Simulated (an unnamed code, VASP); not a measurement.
# WS2 in two plane-wave programs, part 2 of 2

Wanted: the spread between two codes on one cell, functional and k mesh. The cell is taken from a series of runs on this material, whose earlier steps may have relaxed, scaled, displaced or heated it; both programs get it as it stands.

VASP 6.6.1 and the unnamed code.

So far: Starting point; VASP: zone-centre phonons, PBEsol, pair 1.

### 3. The unnamed code: zone-centre phonons, PBEsol, pair 1

Level of this step: the unnamed code beside VASP: Kohn-Sham DFT, plane waves, PBEsol (unnamed code).

The unnamed code runs on its PAW soft_1 files.

The same cell, functional, mesh and smearing now go to the unnamed code, which takes its cutoff from its data sets.

Contents of input.yaml:

```yaml
crystal:
  lattice:
    - [3.301558385, 0.0, 0.0]
    - [-1.6507791925, 2.7230794605, 0.0]
    - [0.0, 0.0, 29.504]
  atoms:
    - { symbol: W, position: [0.0, 0.0, 0.3389370933] }
    - { symbol: S, position: [0.3391912754, 0.6783825507, 0.3913501351] }
    - { symbol: S, position: [0.6608087246, 0.3216174493, 0.2865240515] }
  periodic: [true, true, false]
kpoints:
  mp_grid: { grid: [15, 15, 1] }
hamiltonian:
  xc: pbesol
  pseudopotentials: { kind: paw, paw: { folder: soft_1 }, xc_functional: pbe }
scf:
  occupations: { method: methfessel_paxton, width: 0.2 }
output:
  eigenvalues: true
phonons:
  method: dfpt
```

On the command line:

```sh
> dft run input.yaml --threads 4 --pin off --max-ram 16384MiB --backend cpu --events-out ev --progress --plain --runs-dir out
```

Numbers of over 12 decimals in the logs are rounded to 6 here.

The program printed:

```text
Warning: crystal.symmetry: narrowed to the stabiliser of the run's FFT grids — unitary ops 4 → 2. A phonons.method: dfpt run fills in the rows of the dynamical matrix that it does not solve by its symmetry operations, which is exact only for operations that map its FFT grids onto themselves: filled in by any other, the frequencies could depend on the order in which like atoms are typed, or, by more than the grids' own error, on where the crystal sits among the grids' points. Excluded: 2 operations. The run can therefore solve more perturbations, solve them on more k-points, or both, and cost more. [rest of the remark cut]
Engine: dft, aarch64-unknown-linux-gnu
Pseudopotentials: kind: paw
Pseudopotential: W, paw, valence charge 14, recommended cutoff 420 eV (normal), soft_1/W.paw
Pseudopotential: S, paw, valence charge 6, recommended cutoff 420 eV (normal), soft_1/S.paw
Functional definition: PBEsol
  exchange = pbesol_x
  correlation = pbesol_c
Crystal: 3 atoms, lattice volume = 265.253 Å³
Basis set: ecut = 420 eV, 5259 PW (Γ), exchange–correlation on 48×48×400 points (8 copies of the dense FFT grid, shifted against one another)
Bands: 17, of which v1, the nominal top of the filled ones, is band 13 counted from 1 (12 counted from 0)
Symmetry: 4 space group operations
k-points: 64 of 225 (irreducible under 2 space group operations, time reversal used)
Non-local potential: W, projectors of the file, l = 0: 3, l = 1: 2, l = 2: 2, l = 3: 1
Non-local potential: S, projectors of the file, l = 0: 2, l = 1: 2, l = 2: 1
PAW form: soft (Blöchl's): semilocal exchange-correlation on the pseudo side does not see the compensation charge
PAW frozen core: W, regenerated for the run's functional, and the local potential with it (the file was generated under x = pbe(κ = 0.804, μ = 0.219515), c = pbe(β = 0.066725))
PAW frozen core: S, regenerated for the run's functional, and the local potential with it (the file was generated under x = pbe(κ = 0.804, μ = 0.219515), c = pbe(β = 0.066725))
PAW one-centre angular grid: W, 590 points (default); XC on 64 Gauss nodes
PAW one-centre angular grid: S, 110 points (default); XC on 64 Gauss nodes
Initial density: superposition of atomic densities (neutral atoms: chi_scale 0, normalization atom)
Initial wavefunctions: pseudopotential atomic-orbital guess
Functional: x = pbesol(κ = 0.804, μ = 0.123457), c = pbesol(β = 0.046)
SCF iter   1: F=—  HF=-12029.524969 eV  |F-HF|=—  |Δ(HF+E_count)|=         —  Δρ=2.07e-2  dr2=1.32e0  ethr=3.10e-3  ⟨swp⟩=16.2  Hψ=11825  notcnv=0
preconditioner: auto → LDOS  [metal: Δε(μ)=0.077 eV  Ē_g=8.803 eV  σ=0.200 eV  W_gap=0.30  n_scr=16 (ndim 8)  ℏωp=9.7 eV  f_vac=0.758  D(μ)=1.09/eV (n_scr^D=8)  β→1.0]
SCF iter   2: F=—  HF=-12029.266577 eV  |F-HF|=—  |Δ(HF+E_count)|=   2.58e-1  S|Δr|=    0.00e0  Δρ=1.04e-2  dr2=5.55e-1  ethr=3.10e-3  ⟨swp⟩=4.9  Hψ=3858  notcnv=0
SCF iter   3: F=—  HF=-12029.097479 eV  |F-HF|=—  |Δ(HF+E_count)|=   1.69e-1  S|Δr|=    0.00e0  Δρ=2.46e-3  dr2=2.41e-2  ethr=2.13e-3  ⟨swp⟩=3.3  Hψ=2770  notcnv=0
SCF iter   4: F=—  HF=-12029.094252 eV  |F-HF|=—  |Δ(HF+E_count)|=   3.23e-3  S|Δr|=    0.00e0  Δρ=8.38e-4  dr2=2.21e-3  ethr=9.26e-5  ⟨swp⟩=3.4  Hψ=2582  notcnv=0
SCF iter   5: F=—  HF=-12029.093600 eV  |F-HF|=—  |Δ(HF+E_count)|=   6.52e-4  S|Δr|=    0.00e0  Δρ=1.70e-4  dr2=3.27e-5  ethr=8.48e-6  ⟨swp⟩=3.8  Hψ=2616  notcnv=0
SCF iter   6: F=—  HF=-12029.093631 eV  |F-HF|=—  |Δ(HF+E_count)|=   3.13e-5  S|Δr|=    0.00e0  Δρ=2.77e-5  dr2=2.88e-6  ethr=1.26e-7  ⟨swp⟩=3.7  Hψ=2816  notcnv=0
SCF iter   7: F=—  HF=-12029.093516 eV  |F-HF|=—  |Δ(HF+E_count)|=   1.15e-4  S|Δr|=    0.00e0  Δρ=5.80e-6  dr2=7.13e-8  ethr=1.11e-8  ⟨swp⟩=3.6  Hψ=2238  notcnv=0
SCF iter   8: F=—  HF=-12029.093516 eV  |F-HF|=—  |Δ(HF+E_count)|=   1.52e-7  S|Δr|=    0.00e0  Δρ=1.52e-6  dr2=3.39e-9  ethr=2.74e-10  ⟨swp⟩=3.7  Hψ=2754  notcnv=0
SCF iter   9: F=—  HF=-12029.093516 eV  |F-HF|=—  |Δ(HF+E_count)|=   1.16e-8  S|Δr|=    0.00e0  Δρ=3.57e-7  dr2=2.81e-10  ethr=1.30e-11  ⟨swp⟩=3.6  Hψ=2663  notcnv=0
SCF iter  10: F=—  HF=-12029.093516 eV  |F-HF|=—  |Δ(HF+E_count)|=  3.37e-10  S|Δr|=    0.00e0  Δρ=8.09e-8  dr2=1.31e-11  ethr=1.08e-12  ⟨swp⟩=4.0  Hψ=2749  notcnv=0
SCF iter  11: F=-12029.093516 eV  HF=-12029.093516 eV  |F-HF|=1.82e-11  |Δ(HF+E_count)|=  5.28e-11  S|Δr|=    0.00e0  Δρ=1.18e-8  dr2=3.78e-13  ethr=1.00e-12  ⟨swp⟩=14.8  Hψ=9323  notcnv=0
SCF 1 converged in 11 iterations: F = -12029.093516 eV  dr2 = 3.78e-13
  greatest PAW one-centre occupation: 0.999 electrons in one spin orbital (limit 2), on the W atom at site 0 (counted from 0), in its partial waves of l = 0
DFPT response loops at Γ: preconditioner auto → none (partly filled bands, converged f_vac=0.764); β = 0.50; Broyden in place of MSR1
SCF converged after 11 iterations
Stability not checked: this state was not tested for a lower state beside it, because cold or Methfessel-Paxton smearing, or corrected tetrahedra, fill the levels in a way that the test cannot read (fill_not_monotonic; see scf.lower_state_search)
Free energy (F): -12029.093516 eV
Harris-Foulkes:  -12029.093516 eV  (|F-HF|=1.82e-11)
Internal energy: -12029.094966 eV  (E = F + TS)
E sigma→0 (E₀):  -12029.093878 eV
Entropy (-TS):   0.001450 eV (0.483 meV/atom)
Fermi energy:    -4.901402 eV
--- Per-component energies (eV) ---
  E_band       = -623.832454
  E_kinetic    = 632.776718
  E_local      = -42072.599852  (includes V_loc(G=0)·N_el)
  E_nonlocal   = 46.910652
  E_hartree    = 20674.113598
  E_xc         = -441.459653
  E_vxc        = -395.674972  (∫ρ·V_xc dr)
  E_paw        = -9635.631934  (= ΣΔE_a)
  E_vpaw       = -183.472367  (= ΣTr[D̂ρ^β])
  E_aug_tail   = 0.000154  (compensation charges beyond the density's cutoff)
  E_ewald      = 18766.449594
  E_core_change = 0.345757  (= ΣΔE_core)
  E_smearing   = 0.001450  (= −TS)
  E_closure    = 0.000000  (closes the sum)
  Σ components = -12029.093516   (vs F -12029.093516, Δ=0.00e0)
--- Band table (eV; the first three rows and the last of 64) ---
  k-point 0: bands = [... 9 lower, -8.0633, -6.0825, -5.7110, -5.6955, -5.5298, -5.3711, -1.4904, -1.3752]
  k-point 1: bands = [... 9 lower, -7.7898, -6.5418, -6.3190, -5.5984, -5.2588, -5.0407, -1.6330, -1.5292]
  k-point 2: bands = [... 9 lower, -7.5680, -7.2648, -7.0652, -5.7091, -4.7555, -4.7533, -2.0709, -1.5809]
  k-point 63: bands = [... 9 lower, -9.5028, -9.1951, -7.9974, -5.1552, -4.4952, -3.3918, -2.2620, -0.4293]
--- Phonons (Γ-DFPT): 9 representative perturbations + reference, on 64 of 225 k-points (Σ response iterations 40) ---
  ASR residual: 4.194e-5 → 0.000e0 eV/Å²; symmetrization residual: 1.155e-5 eV/Å²
  The last average, over the group as it would stand without the narrowing to the FFT grids, took up to 2.156e-6 eV/Å² of the zone centre's force constants
  ASR residual per site (eV/Å²): 4.19e-5 7.95e-6 1.16e-5
  Γ frequencies (cm⁻¹): 0.00 0.00 0.00 197.50 240.06 269.36 275.05 367.75 376.93
  non-analytic LO–TO correction: not included (Born effective charges unavailable; polar crystals: no LO–TO splitting at Γ)
```

The job ended after 81 s (4 threads of Arm Neoverse V1, shared host; peak memory 1.3 GiB).

### 4. Differences

Known differences besides the potentials themselves: the unnamed code cuts the interaction across the vacuum, VASP repeats the sheet without a dipole correction; the data sets hold 26 valence electrons in the unnamed code (on its PAW soft_1 files) and 18 in VASP; the cutoff is 420 eV in the unnamed code and 600 eV in VASP; the unnamed code makes its cores anew for this functional, VASP keeps those of its PBE data sets. Total energies have different zeros and are not compared.

The two programs side by side:

```tsv
quantity	unnamed code	VASP	difference
optical mode 1 (cm⁻¹)	197.5	204.6	-3.49 %
optical mode 2 (cm⁻¹)	240.1	241.2	-0.47 %
optical mode 3 (cm⁻¹)	269.4	271.1	-0.65 %
optical mode 4 (cm⁻¹)	275.1	276.7	-0.61 %
optical mode 5 (cm⁻¹)	367.8	372.2	-1.19 %
optical mode 6 (cm⁻¹)	376.9	379.0	-0.55 %
```

Modes are paired by rising frequency, not by their patterns, so a pair may set unlike modes beside each other; they are those without the splitting of longitudinal modes. Where the cell holds vacuum, a pressure given here is an average over it and none of the material.

### 5. The unnamed code: zone-centre phonons, PBEsol, pair 2

Second derivatives magnify differences that forces hide, and they need a tight electronic threshold.

The cell is taken from a series of runs on this material, whose earlier steps may have relaxed, scaled, displaced or heated it; both programs get it as it stands.

input.yaml, the sections that differ from step 3:

```yaml
crystal:
  lattice:
    - [3.144341319, 0.0, 0.0]
    - [-1.5721706595, 2.8592334335, 0.0]
    - [0.0, 0.0, 29.504]
  atoms:
    - { symbol: W, position: [0.0, 0.0, 0.3389370933] }
    - { symbol: S, position: [0.3274473653, 0.6548947305, 0.3913580218] }
    - { symbol: S, position: [0.6725526347, 0.3451052695, 0.2865161648] }
  periodic: [true, true, false]
# kpoints, hamiltonian, scf, output, phonons: as in step 3
```

The program printed:

```text
[...]
Crystal: 3 atoms, lattice volume = 265.253 Å³
Basis set: ecut = 420 eV, 5227 PW (Γ), exchange–correlation on 48×48×400 points (8 copies of the dense FFT grid, shifted against one another)
Bands: 17, of which v1, the nominal top of the filled ones, is band 13 counted from 1 (12 counted from 0)
Symmetry: 4 space group operations
[...]
k-point 2: bands = [... 9 lower, -7.9245, -7.4884, -6.4830, -6.0711, -4.6774, -4.3623, -2.2038, -1.4576]
  k-point 63: bands = [... 9 lower, -9.4617, -9.1465, -8.0623, -5.2678, -4.6663, -2.5685, -2.4890, -0.2528]
[...]
ASR residual: 4.248e-5 → 0.000e0 eV/Å²; symmetrization residual: 1.456e-5 eV/Å²
[...]
ASR residual per site (eV/Å²): 4.25e-5 1.35e-5 1.03e-5
  Γ frequencies (cm⁻¹): 0.00 0.00 0.00 198.38 241.99 270.16 274.76 368.65 376.61
[...]
[key lines of the parts left out:]
SCF converged after 11 iterations
Free energy (F): -12029.094423 eV
Fermi energy:    -4.900397 eV
```

Elapsed: 87 s, on 4 threads of Arm Neoverse V1, shared host; peak memory 1.3 GiB.

### 6. VASP: zone-centre phonons, PBEsol, pair 2

The same cell, functional, mesh and smearing now go to VASP, with its own data sets.

Contents of INCAR:

```
SYSTEM = WS2
PREC = Accurate
ENCUT = 600
EDIFF = 1E-08
NELM = 120
ISMEAR = 1
SIGMA = 0.2
LREAL = .FALSE.
ALGO = Normal
GGA = PS
NBANDS = 15
LASPH = .TRUE.
LORBIT = 11
LWAVE = .FALSE.
LCHARG = .FALSE.
ISIF = 2
IBRION = 8
GGA_COMPAT = .FALSE.
NELMDL = -8
KPAR = 2
```

Contents of POSCAR:

```
WS2
1.0
    3.1443413190      0.0000000000      0.0000000000
   -1.5721706595      2.8592334335      0.0000000000
    0.0000000000      0.0000000000     29.5040000000
W S
1 2
Direct
    0.0000000000      0.0000000000      0.3389370933
    0.3274473652      0.6548947305      0.3913580218
    0.6725526348      0.3451052695      0.2865161648
```

Contents of KPOINTS:

```
Automatic mesh
0
Gamma
15 15 1
0 0 0
```

Potentials, in the order of the species: W and S (PBE family, release 64).

On the command line:

```sh
> mpirun -np 2 vasp_std
```

The program printed:

```text
[banner, memory and clock lines left out]
running    2 mpi-ranks, on    1 nodes
[...]
[... a notice as in an earlier step ...]

 LDA part: xc-table for (Slater+PW92), standard interpolation
 POSCAR, INCAR and KPOINTS ok, starting setup
[...]
entering main loop
       N       E                     dE             d eps       ncg     rms          rms(c)
DAV:   1     0.143136244780E+03    0.14314E+03   -0.61001E+03  1920   0.944E+02
DAV:   2    -0.650972520351E+01   -0.14965E+03   -0.14041E+03  3383   0.167E+02
DAV:   3    -0.254277556697E+02   -0.18918E+02   -0.18740E+02  2718   0.739E+01
DAV:   4    -0.258403409553E+02   -0.41259E+00   -0.40960E+00  2644   0.136E+01
[...]
DAV:  29    -0.243267063489E+02   -0.13554E-07    0.79403E-10  1926   0.431E-05    0.533E-05
DAV:  30    -0.243267063678E+02   -0.18940E-07    0.73263E-10  1632   0.637E-05    0.215E-05
DAV:  31    -0.243267063719E+02   -0.40532E-08    0.84096E-10  1772   0.377E-05
   1 F= -.24326706E+02 E0= -.24327178E+02  d E =0.141338E-02
[...]
RMM:  15    -0.953560953947E-01   -0.29722E-07    0.51766E-08  3550   0.342E-05    0.145E-06
RMM:  16    -0.953561152257E-01   -0.19831E-07    0.55693E-08  3548   0.304E-05    0.201E-06
RMM:  17    -0.953561100491E-01    0.51766E-08    0.63344E-08  3408   0.301E-05    0.846E-07
 first order change of Fermi-energy   0.50755E-01
 force on displaced ion       2 direction 2 :   0.000  -6.359   0.366
 Linear response progress:
  Degree of freedom:   6/  6
       N       E                     dE             d eps       ncg     rms          rms(c)
RMM:   1    -0.158566437808E+00   -0.15857E+00    0.19876E-02  4636   0.216E+00
RMM:   2    -0.155586802206E+00    0.29796E-02   -0.34839E-03  3114   0.439E-01    0.339E-01
RMM:   3    -0.155587194222E+00   -0.39202E-06   -0.44543E-04  3243   0.126E-01    0.241E-01
RMM:   4    -0.155803483214E+00   -0.21629E-03   -0.34862E-04  3206   0.888E-02    0.614E-02
[...]
RMM:  16    -0.155734438802E+00    0.12112E-07    0.80901E-08  3725   0.369E-05    0.267E-06
RMM:  17    -0.155734427323E+00    0.11479E-07    0.26478E-08  3544   0.261E-05    0.117E-06
RMM:  18    -0.155734423874E+00    0.34495E-08    0.28887E-08  3264   0.247E-05    0.124E-06
 first order change of Fermi-energy  -0.32433E+00
 force on displaced ion       2 direction 3 :   0.000   0.351 -14.452
 Linear response finished
```

Hardware: 2 MPI ranks of Intel Xeon Platinum 8259CL at 2.50GHz (Skylake/Cascade Lake), shared host.

Parts of OUTCAR (step 6):

```text
  Total       -0.0208705     -2.7247108     -0.0811792      0.0000000      0.0108990      0.0000000
  in kB       -0.1260617    -16.4577629     -0.4903376      0.0000000      0.0658318      0.0000000
  external PRESSURE =      -5.6913874 kB  Pullay stress =       0.0000000 kB

 POSITION                                       TOTAL-FORCE (eV/Angst)
 -----------------------------------------------------------------------------------
      0.00000      0.00000     10.00000         0.000000      0.000000     -0.000000
     -0.00000      1.87250     11.54663         0.000000      0.003478     -0.023638
      1.57217      0.98674      8.45337        -0.000000     -0.003478      0.023638
 -----------------------------------------------------------------------------------
    total drift:                               -0.000000     -0.000001      0.000010

[... 1 part as in an earlier step ...]

[... 1 further part left out ...]
```

### 7. Comparison

What differs besides the data sets and the points named for the pairs above, as far as they apply: the data sets hold 26 valence electrons in the unnamed code (on its PAW soft_1 files) and 18 in VASP. Total energies have different zeros and are not compared.

Both answers:

```tsv
quantity	unnamed code	VASP	difference
optical mode 1 (cm⁻¹)	198.4	212.5	-6.65 %
optical mode 2 (cm⁻¹)	242.0	242.8	-0.33 %
optical mode 3 (cm⁻¹)	270.2	272.0	-0.67 %
optical mode 4 (cm⁻¹)	274.8	278.7	-1.41 %
optical mode 5 (cm⁻¹)	368.6	373.0	-1.18 %
optical mode 6 (cm⁻¹)	376.6	378.7	-0.55 %
```

Modes are paired by rising frequency, not by their patterns, so a pair may set unlike modes beside each other; they are those without the splitting of longitudinal modes. Where the cell holds vacuum, a pressure given here is an average over it and none of the material.

### 8. Summary of results

- r.m.s. difference of the optical zone-centre modes, each program's sorted by frequency (zone-centre phonons, PBEsol, pair 1): 3.7 cm⁻¹
- difference in optical mode 1 (zone-centre phonons, PBEsol, pair 1): -3.5 %
- r.m.s. difference of the optical zone-centre modes, each program's sorted by frequency (zone-centre phonons, PBEsol, pair 2): 6.4 cm⁻¹
- difference in optical mode 1 (zone-centre phonons, PBEsol, pair 2): -6.6 %

In words: The r.m.s. difference of the optical zone-centre modes, each program's sorted by frequency is 3.7 cm⁻¹ (zone-centre phonons, PBEsol, pair 1). The data sets hold unlike numbers of valence electrons (26 in the unnamed code and 18 in VASP), so part of the differences may come from the potentials. Among the rows given in per cent, the largest difference of the zone-centre phonons, PBEsol, pair 1 pair is in optical mode 1, -3.5 %. Among the rows given in per cent, the largest difference of the zone-centre phonons, PBEsol, pair 2 pair is in optical mode 1, -6.6 %. What causes the difference of the zone-centre phonons, PBEsol, pair 2 pair stays open here. Such differences can come from data sets, numerical settings and the points named under the comparisons, not from the functional's error against experiment.

[Lines on the potential files, build, host, timing and source positions are cut from VASP's logs without a mark.]

[Logs are printed without paths, hosts, clocks, repeated set-up lines and the standing remarks that a program may print on its own settings, such as how far it seeks lower states.]

[Hosts, paths, dates, database ids (printed as entryN), source tags and the programs' standing remarks are cut or masked in the printed files.]

[VASP runs that did not converge can be left out without a line of their own.]
